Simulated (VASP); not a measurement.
These are TPSS meta-GGA, VASP's PBE PAW potentials (set 64) (plane waves; VASP 6.6.1) values and carry that method's errors.

A VASP calculation is set up with these files.

KPOINTS_OPT:
```
k-points along high-symmetry lines
10
Line-mode
Reciprocal
  0.000000   0.000000   0.000000 ! GAMMA
  0.500000   0.000000   0.500000 ! X

  0.500000   0.000000   0.500000 ! X
  0.625000   0.250000   0.625000 ! U

  0.375000   0.375000   0.750000 ! K
  0.000000   0.000000   0.000000 ! GAMMA

  0.000000   0.000000   0.000000 ! GAMMA
  0.500000   0.500000   0.500000 ! L

  0.500000   0.500000   0.500000 ! L
  0.500000   0.250000   0.750000 ! W

  0.500000   0.250000   0.750000 ! W
  0.500000   0.000000   0.500000 ! X
```

### KPOINTS
```
Regular mesh
0
gamma
16 16 16
```

POSCAR:
```
NbN
1
    0.0000000000     2.2091557534     2.2091557534
    2.2091557534    -0.0000000000     2.2091557534
    2.2091557534     2.2091557534     0.0000000000
Nb N
1 1
Direct
  0.0000000000   0.0000000000   0.0000000000
  0.5000000000   0.5000000000   0.5000000000
```

### INCAR
```
LORBIT  =  11
SYSTEM  =  NbN
LCHARG  =  F
LMAXMIX  =  4   # l cut-off of mixed one-centre charges
PREC  =  Accurate
LMIXTAU  =  T
ISMEAR  =  -5
NELM  =  100   # most electronic steps
ALGO  =  Normal   # blocked Davidson
METAGGA  =  TPSS
NEDOS  =  601
LASPH  =  T   # aspherical one-centre terms
LREAL  =  F
LWAVE  =  F
ENCUT  =  520
ISIF  =  2
EDIFF  =  1E-7   # SCF stop (eV)
```

POTCAR, in this order: Nb_sv N (PBE.64 set). Program: vasp_std.

The run wrote:

File OUTCAR:
```
 ion  position               nearest neighbor table
   1  0.000  0.000  0.000-   2 2.21   2 2.21   2 2.21   2 2.21   2 2.21   2 2.21
   2  0.500  0.500  0.500-   1 2.21   1 2.21   1 2.21   1 2.21   1 2.21   1 2.21
  LATTYP: Found a face centered cubic cell.
 ALAT       =     4.4183115068
 Subroutine PRICEL returns:
 Original cell was already a primitive cell.
 Subroutine GETGRP returns: Found 48 space group operations
The static configuration has the point symmetry O_h .
The dynamic configuration has the point symmetry O_h .
 Subroutine INISYM returns: Found 48 space group operations
 Subroutine IBZKPT returns following result:
 Found    145 irreducible k-points:

 Following reciprocal coordinates:
            Coordinates               Weight
  0.000000  0.000000  0.000000      1.000000
  0.062500  0.000000  0.000000      8.000000
  0.125000  0.000000  0.000000      8.000000
  0.187500  0.000000  0.000000      8.000000
  0.250000  0.000000  0.000000      8.000000
  0.312500  0.000000  0.000000      8.000000
  0.375000  0.000000  0.000000      8.000000
  0.437500  0.000000  0.000000      8.000000
  0.500000  0.000000  0.000000      4.000000
  0.062500  0.062500  0.000000      6.000000
  0.125000  0.062500  0.000000     24.000000
  0.187500  0.062500  0.000000     24.000000
  0.250000  0.062500  0.000000     24.000000
  0.312500  0.062500  0.000000     24.000000
  0.375000  0.062500  0.000000     24.000000
  0.437500  0.062500  0.000000     24.000000
  0.500000  0.062500  0.000000     24.000000
 -0.437500  0.062500  0.000000     24.000000
 -0.375000  0.062500  0.000000     24.000000
 -0.312500  0.062500  0.000000     24.000000
 -0.250000  0.062500  0.000000     24.000000
 -0.187500  0.062500  0.000000     24.000000
 -0.125000  0.062500  0.000000     24.000000
 -0.062500  0.062500  0.000000     12.000000
  0.125000  0.125000  0.000000      6.000000
  0.187500  0.125000  0.000000     24.000000
  0.250000  0.125000  0.000000     24.000000
  0.312500  0.125000  0.000000     24.000000
  0.375000  0.125000  0.000000     24.000000
  0.437500  0.125000  0.000000     24.000000
  0.500000  0.125000  0.000000     24.000000
 -0.437500  0.125000  0.000000     24.000000
 -0.375000  0.125000  0.000000     24.000000
 -0.312500  0.125000  0.000000     24.000000
 -0.250000  0.125000  0.000000     24.000000
 -0.187500  0.125000  0.000000     24.000000
 -0.125000  0.125000  0.000000     12.000000
  0.187500  0.187500  0.000000      6.000000
  0.250000  0.187500  0.000000     24.000000
  0.312500  0.187500  0.000000     24.000000
   k-points           NKPTS =    145   k-points in BZ     NKDIM =    145   number of bands    NBANDS=     13
   number of dos      NEDOS =    601   number of ions     NIONS =      2
   total plane-waves  NPLWV =  13824
   dimension x,y,z NGX =    24 NGY =   24 NGZ =   24
   dimension x,y,z NGXF=    48 NGYF=   48 NGZF=   48
   ions per type =               1   1
   PREC   = accura    normal or accurate (medium, high low for compatibility)
   ISTART =      0    job   : 0-new  1-cont  2-samecut
   ICHARG =      2    charge: 1-file 2-atom 10-const
   ISPIN  =      1    spin polarized calculation?
   LNONCOLLINEAR =      F non collinear calculations
   LSORBIT =      F    spin-orbit coupling
   INIWAV =      1    electr: 0-lowe 1-rand  2-diag
   ENCUT  =  520.0 eV  38.22 Ry    6.18 a.u.   5.81  5.81  5.81*2*pi/ulx,y,z
   NELM   =    100;   NELMIN=  2; NELMDL= -5     # of ELM steps
   EDIFF  = 0.1E-06   stopping-criterion for ELM
   LREAL  =      F    real-space projection
   NLSPLINE    = F    spline interpolate recip. space projectors
   LMAXMIX     =    4 max onsite mixed and CHGCAR
...
```

File OSZICAR:
```
       N       E                     dE             d eps       ncg     rms          rms(c)
DAV:   1     0.175634268732E+03    0.17563E+03   -0.10806E+04  3778   0.150E+03
DAV:   2    -0.554402024815E+01   -0.18118E+03   -0.17553E+03  4280   0.498E+02
DAV:   3    -0.144913297620E+02   -0.89473E+01   -0.87132E+01  5239   0.975E+01
DAV:   4    -0.147441286532E+02   -0.25280E+00   -0.24932E+00  4622   0.181E+01
DAV:   5    -0.147539117284E+02   -0.97831E-02   -0.97639E-02  5652   0.272E+00    0.198E+01
DAV:   6    -0.306964261881E+02   -0.15943E+02   -0.52260E+01  7305   0.822E+01    0.501E+00
DAV:   7    -0.311542616693E+02   -0.45784E+00   -0.10269E+00  4421   0.131E+01    0.278E+00
DAV:   8    -0.308764695364E+02    0.27779E+00   -0.81544E-01  4505   0.782E+00    0.118E+00
DAV:   9    -0.310680335918E+02   -0.19156E+00   -0.63466E-02  4784   0.318E+00    0.871E-01
DAV:  10    -0.311847249348E+02   -0.11669E+00   -0.23443E-01  4545   0.431E+00    0.475E-01
DAV:  11    -0.312210511806E+02   -0.36326E-01   -0.24892E-02  4470   0.183E+00    0.209E-01
DAV:  12    -0.312211776955E+02   -0.12651E-03   -0.23879E-03  5053   0.557E-01    0.130E-01
DAV:  13    -0.312214177365E+02   -0.24004E-03   -0.16464E-04  6167   0.128E-01    0.945E-02
DAV:  14    -0.312218836989E+02   -0.46596E-03   -0.31246E-04  5205   0.190E-01    0.223E-02
DAV:  15    -0.312219332188E+02   -0.49520E-04   -0.25238E-05  4884   0.605E-02    0.179E-02
DAV:  16    -0.312219330589E+02    0.15989E-06   -0.25434E-06  6211   0.165E-02    0.108E-02
DAV:  17    -0.312219328966E+02    0.16231E-06   -0.32717E-06  4695   0.155E-02    0.489E-03
DAV:  18    -0.312219333216E+02   -0.42501E-06   -0.25076E-07  3836   0.646E-03    0.339E-03
DAV:  19    -0.312219335707E+02   -0.24907E-06   -0.43582E-07  4512   0.703E-03    0.481E-04
DAV:  20    -0.312219335436E+02    0.27102E-07   -0.25225E-08  2105   0.210E-03
   1 F= -.31221934E+02 E0= -.31221934E+02  d E =0.000000E+00
       N       E                     dE             ncg
```

### OUTCAR
```
------------------------ aborting loop because EDIFF is reached ----------------------------------------
  FORCE on cell =-STRESS in cart. coord.  units (eV):
  Direction    XX          YY          ZZ          XY          YZ          ZX
  --------------------------------------------------------------------------------------
  Total        0.0031774      0.0031774      0.0031774     -0.0000000      0.0000000      0.0000000
  in kB        0.2360895      0.2360895      0.2360895     -0.0000000      0.0000000      0.0000000
  external PRESSURE =       0.2360895 kB  Pullay stress =       0.0000000 kB
  volume of cell :       21.56
      direct lattice vectors                 reciprocal lattice vectors
     0.000000000  2.209155753  2.209155753    -0.226330805  0.226330805  0.226330805
     2.209155753  0.000000000  2.209155753     0.226330805 -0.226330805  0.226330805
     2.209155753  2.209155753  0.000000000     0.226330805  0.226330805 -0.226330805
 POSITION                                       TOTAL-FORCE (eV/Angst)
 -----------------------------------------------------------------------------------
      0.00000      0.00000      0.00000         0.000000     -0.000000      0.000000
      2.20916      2.20916      2.20916        -0.000000      0.000000     -0.000000
 -----------------------------------------------------------------------------------
    total drift:                                0.000000     -0.000000     -0.000000
  FREE ENERGIE OF THE ION-ELECTRON SYSTEM (eV)
  ---------------------------------------------------
  free  energy   TOTEN  =       -31.2219335436 eV

  energy  without entropy=      -31.2219335436  energy(sigma->0) =      -31.22193354

 total charge

# of ion       s       p       d       tot
------------------------------------------
    1        2.144   6.043   2.378  10.565
    2        1.254   2.523   0.000   3.776
--------------------------------------------------
tot          3.398   8.565   2.378  14.342
```
(Selected blocks of OUTCAR.)

### OUTCAR
```
 val. band max:       13.8035556110   @ k =   0.3125   0.0000   0.0000

 cond. band min:      13.6294689158   @ k =  -0.2500   0.5000   0.2500


 Fermi energy:        13.7251172033

 k-point     1 :       0.0000    0.0000    0.0000
  band No.  band energies     occupation
      1     -43.3310      2.00000
      2     -18.7453      2.00000
      3     -18.7453      2.00000
      4     -18.7453      2.00000
      5      -4.1864      2.00000
      6      10.4348      2.00000
      7      10.4348      2.00000
      8      10.4348      2.00000
      9      11.7543      2.00000
     10      11.7543      2.00000
     11      11.7543      2.00000
     12      13.7611      0.00000
     13      13.7611      0.00000

 k-point     2 :       0.0625    0.0000    0.0000
  band No.  band energies     occupation
      1     -43.3263      2.00000
      2     -18.7863      2.00000
      3     -18.7487      2.00000
      4     -18.7487      2.00000
      5      -4.1049      2.00000
      6       9.9514      2.00000
      7      10.0828      2.00000
      8      10.0828      2.00000
      9      11.9039      2.00000
     10      11.9039      2.00000
     11      12.0114      2.00000
     12      14.1496      0.00000
     13      14.1496      0.00000

 k-point     3 :       0.1250    0.0000    0.0000
  band No.  band energies     occupation
      1     -43.3129      2.00000
      2     -18.9013      2.00000
      3     -18.7582      2.00000
      4     -18.7582      2.00000
      5      -3.8703      2.00000
      6       9.0061      2.00000
      7       9.3836      2.00000
      8       9.3836      2.00000
      9      12.2314      2.00000
     10      12.2314      2.00000
     11      12.3920      2.00000
     12      15.0688      0.00000
     13      15.0688      0.00000

 k-point     4 :       0.1875    0.0000    0.0000
  band No.  band energies     occupation
      1     -43.2928      2.00000
      2     -19.0692      2.00000
      3     -18.7724      2.00000
...
```

For a metal the tetrahedron method with Blöchl corrections gives inexact stress and forces.

The compound is NbN in the rock salt structure, the cubic δ form, which competes with hexagonal ones. It was relaxed first.
